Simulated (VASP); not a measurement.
Here is the system:

```
CELL_PARAMETERS angstrom
      0.00000     3.07005     3.07005
      3.07005     0.00000     3.07005
     12.34124    12.34124    -0.06103
ATOMIC_POSITIONS crystal
  Zn 0.99058 0.99058 0.00706
  Zn 0.99982 0.99982 0.25013
  Zn 0.00907 0.00907 0.49320
  Te 0.24524 0.24524 0.06607
  Te 0.25417 0.25417 0.30937
  Te 0.26274 0.26274 0.55295
  Te 0.23581 0.23581 0.82314
  Mg 0.00256 0.00256 0.74808
```

Method: PBEsol GGA, VASP's PBE PAW potentials (set 64) (plane waves; VASP 6.6.1). Settings: 400 eV cut-off, 7×7×2 Γ-centred mesh, tetrahedra with Blöchl corrections, potentials Zn Te Mg.

The cores are frozen, which limits the accuracy of field gradients.

### Question
Give the principal components of the electric field gradient (V/Å²) and the asymmetry η at each nucleus.

### Answer

```tsv
atom	Vxx	Vyy	Vzz	η
Zn1	-0.9	-0.8	1.7	0.01
Zn2	1.4	1.4	-2.9	0.01
Zn3	2.4	2.4	-4.7	0.01
Te4	10.3	10.3	-20.6	0.00
Te5	9.6	9.6	-19.1	0.00
Te6	52.4	52.4	-104.7	0.00
Te7	-80.1	-80.1	160.1	0.00
Mg8	-0.1	-0.1	0.2	-
```

The structure was generated: MgZn3Te4 was put into an ordered model structure (R3m), which need not be its known phase. It was relaxed first.
